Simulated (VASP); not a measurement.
```
C63N
1.0
    7.14656     0.00000     0.00000
    0.00000     7.14656     0.00000
    0.00000     0.00000     7.14656
C N
63 1
Direct
  0.50000   0.00000   0.00000
  0.62500   0.12500   0.12500
  0.75000   0.25000   0.00000
  0.87500   0.37500   0.12500
  0.75000   0.00000   0.25000
  0.87500   0.12500   0.37500
  0.00000   0.00000   0.00000
  0.12500   0.12500   0.12500
  0.25000   0.25000   0.00000
  0.37792   0.38136   0.12643
  0.50000   0.50000   0.00000
  0.62216   0.62562   0.13149
  0.75000   0.75000   0.00000
  0.87500   0.87500   0.12500
  0.25000   0.00000   0.25000
  0.37227   0.11994   0.38166
  0.49311   0.25553   0.24796
  0.63099   0.37361   0.37456
  0.74926   0.50572   0.25200
  0.87135   0.62747   0.37401
  0.50000   0.00000   0.50000
  0.62951   0.12693   0.63197
  0.75038   0.24643   0.49339
  0.87767   0.37215   0.62879
  0.75000   0.00000   0.75000
  0.87500   0.12500   0.87500
  0.00000   0.50000   0.00000
  0.12500   0.62500   0.12500
  0.25000   0.75000   0.00000
  0.37500   0.87500   0.12500
  0.00000   0.25000   0.25000
  0.12125   0.37912   0.37263
  0.24337   0.50652   0.25628
  0.38028   0.62782   0.37044
  0.50427   0.74842   0.25296
  0.62205   0.86934   0.37734
  0.00000   0.00000   0.50000
  0.12500   0.12500   0.62500
  0.24954   0.24481   0.50059
  0.37053   0.37374   0.62714
  0.61866   0.62441   0.61959
  0.75234   0.74523   0.50370
  0.87500   0.87500   0.62500
  0.25000   0.00000   0.75000
  0.37500   0.12500   0.87500
  0.50191   0.24640   0.75389
  0.61898   0.37874   0.87410
  0.75656   0.50381   0.74771
  0.87500   0.62500   0.87500
  0.00000   0.75000   0.25000
  0.12500   0.87500   0.37500
  0.00000   0.50000   0.50000
  0.13073   0.61865   0.62588
  0.25610   0.74468   0.49990
  0.37822   0.88047   0.61810
  0.00000   0.25000   0.75000
  0.12500   0.37500   0.87500
  0.24743   0.50185   0.74599
  0.37523   0.62668   0.87109
  0.49859   0.75340   0.74782
  0.62500   0.87500   0.87500
  0.00000   0.75000   0.75000
  0.12500   0.87500   0.87500
  0.49418   0.50123   0.50318
```
Cell charge +2.

Computed with PBE GGA, VASP's PBE PAW potentials (set 64) (plane waves; VASP). Numerical set-up: PREC = Normal, LREAL = Auto, ISYM = 0, NELECT = 255.0, EDIFF = 1E-5, 400 eV cut-off, 1×1×1 Γ-centred mesh, Gaussian smearing of 0.050 eV, potentials C N. Starting moments (MAGMOM): 64*0.0156. The cell's moment is fixed (NUPDOWN = 1).

At this cut-off the stress carries a Pulay error, which pulls relaxed volumes low. The cell is charged, with a uniform compensating background, so its pressure depends on the arbitrary zero of the potential and isn't a physical stress. The supercell is sampled at Γ alone, which is coarse: total energies, pressure and levels can be off, energies of defects by several tenths of an eV.

Question: The ions are relaxed. Give the cell that the relaxation ends in.

Answer: 
```
C63N
1.0
    7.14656     0.00000     0.00000
    0.00000     7.14656     0.00000
    0.00000     0.00000     7.14656
C N
63 1
Direct
  0.49938   0.99964   0.99960
  0.62583   0.12584   0.12585
  0.74934   0.24940   0.99960
  0.87538   0.37540   0.12592
  0.74936   0.99961   0.24945
  0.87541   0.12586   0.37544
  0.99922   0.99958   0.99948
  0.12546   0.12576   0.12570
  0.24922   0.24947   0.99948
  0.37546   0.37575   0.12539
  0.49925   0.49953   0.99958
  0.62560   0.62588   0.12553
  0.74935   0.74966   0.99957
  0.87565   0.87594   0.12571
  0.24925   0.99950   0.24947
  0.37548   0.12538   0.37578
  0.49843   0.24981   0.24979
  0.62619   0.37464   0.37466
  0.74910   0.50055   0.24982
  0.87579   0.62582   0.37570
  0.49927   0.99956   0.49954
  0.62564   0.12547   0.62586
  0.74907   0.24979   0.50058
  0.87576   0.37570   0.62583
  0.74937   0.99952   0.74963
  0.87567   0.12571   0.87583
  0.99931   0.49956   0.99962
  0.12555   0.62604   0.12579
  0.24918   0.74964   0.99957
  0.37516   0.87562   0.12589
  0.99921   0.24944   0.24949
  0.12517   0.37576   0.37570
  0.24950   0.49875   0.24986
  0.37439   0.62646   0.37453
  0.50036   0.74938   0.24982
  0.62560   0.87598   0.37569
  0.99939   0.99956   0.49965
  0.12559   0.12582   0.62607
  0.24960   0.24980   0.49879
  0.37433   0.37459   0.62650
  0.62642   0.62670   0.62669
  0.74932   0.74955   0.49867
  0.87546   0.87560   0.62596
  0.24919   0.99955   0.74963
  0.37518   0.12591   0.87558
  0.50034   0.24976   0.74940
  0.62558   0.37579   0.87602
  0.74933   0.49869   0.74958
  0.87543   0.62597   0.87565
  0.99930   0.74961   0.24943
  0.12567   0.87558   0.37541
  0.99930   0.49949   0.49949
  0.12534   0.62578   0.62581
  0.24961   0.74930   0.50057
  0.37552   0.87601   0.62579
  0.99930   0.24940   0.74964
  0.12561   0.37536   0.87561
  0.24959   0.50053   0.74937
  0.37553   0.62588   0.87601
  0.49844   0.74956   0.74962
  0.62584   0.87564   0.87566
  0.99931   0.74957   0.74962
  0.12549   0.87592   0.87586
  0.49948   0.49974   0.49972
```
Cell charge +2. The cell ends with 1.00 μB, on the first 30 sites 0.01 0.01 0.01 0.01 0.01 0.01 0.01 0.01 0.01 0.01 0.01 0.01 0.01 0.01 0.01 0.01 0.01 0.01 0.01 0.01 0.01 0.01 0.01 0.01 0.01 0.01 0.01 0.01 0.01 0.01 μB.

Question: How much energy does the relaxation gain?

Answer: The energy (σ→0) changes by -27.8 meV/atom, in 12 ionic steps. The starting cell has the atoms around the defect displaced irregularly from their lattice sites, so the gain includes undoing these displacements and isn't the defect's own relaxation energy.

```json
[
 {"step": "1", "E(σ→0) (eV)": "-592.6347", "max force (eV/Å)": "3.550", "pressure (GPa)": "-14.01", "volume (Å³)": "365.00"},
 {"step": "2", "E(σ→0) (eV)": "-589.4663", "max force (eV/Å)": "7.189", "pressure (GPa)": "-11.60", "volume (Å³)": "365.00"},
 {"step": "3", "E(σ→0) (eV)": "-594.2099", "max force (eV/Å)": "1.189", "pressure (GPa)": "-14.87", "volume (Å³)": "365.00"},
 {"step": "4", "E(σ→0) (eV)": "-594.2549", "max force (eV/Å)": "1.123", "pressure (GPa)": "-14.80", "volume (Å³)": "365.00"},
 {"step": "5", "E(σ→0) (eV)": "-594.3714", "max force (eV/Å)": "0.458", "pressure (GPa)": "-14.89", "volume (Å³)": "365.00"},
 {"step": "6", "E(σ→0) (eV)": "-594.3905", "max force (eV/Å)": "0.414", "pressure (GPa)": "-14.87", "volume (Å³)": "365.00"},
 {"step": "7", "E(σ→0) (eV)": "-594.4057", "max force (eV/Å)": "0.186", "pressure (GPa)": "-14.89", "volume (Å³)": "365.00"},
 {"step": "8", "E(σ→0) (eV)": "-594.4108", "max force (eV/Å)": "0.167", "pressure (GPa)": "-14.90", "volume (Å³)": "365.00"},
 {"step": "9", "E(σ→0) (eV)": "-594.4127", "max force (eV/Å)": "0.088", "pressure (GPa)": "-14.89", "volume (Å³)": "365.00"},
 {"step": "10", "E(σ→0) (eV)": "-594.4154", "max force (eV/Å)": "0.062", "pressure (GPa)": "-14.89", "volume (Å³)": "365.00"},
 {"step": "11", "E(σ→0) (eV)": "-594.4154", "max force (eV/Å)": "0.059", "pressure (GPa)": "-14.89", "volume (Å³)": "365.00"},
 {"step": "12", "E(σ→0) (eV)": "-594.4160", "max force (eV/Å)": "0.029", "pressure (GPa)": "-14.89", "volume (Å³)": "365.00"}
]
```

The cell is a supercell with a defect, built from C (diamond): N_C, charge +2. The small, even moments show that the unpaired electron's hole is spread over the diamond host: this is N_C⁺ with a hole in the valence band, not a localised +2 state of the defect.
